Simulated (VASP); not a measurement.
```
ZrN
1.0
    0.00000     2.23350     2.23350
    2.23350     0.00000     2.23350
    2.23350     2.23350     0.00000
Zr N
1 1
Direct
  0.00000   0.00000   0.00000
  0.50000   0.50000   0.50000
```

The numbers are results of PBE GGA with D3 dispersion (Becke-Johnson damping), VASP's PBE PAW potentials (set 64) (plane waves; VASP), not measurements. Run with 520 eV cut-off, 14×14×14 Γ-centred mesh, first-order Methfessel-Paxton smearing of 0.10 eV, potentials Zr_sv N.

Give the stress tensor in GPa (positive for a compressed cell).

```
18.69   0.00   0.00
 0.00  18.69   0.00
 0.00   0.00  18.69
```
The pressure is its mean diagonal, 18.69 GPa.

The compound is ZrN in the rock salt structure. This cell is one point of a volume scan, at 0.94 of the reference volume. The electron count is odd and the run is not spin-polarised, which forces a metal.
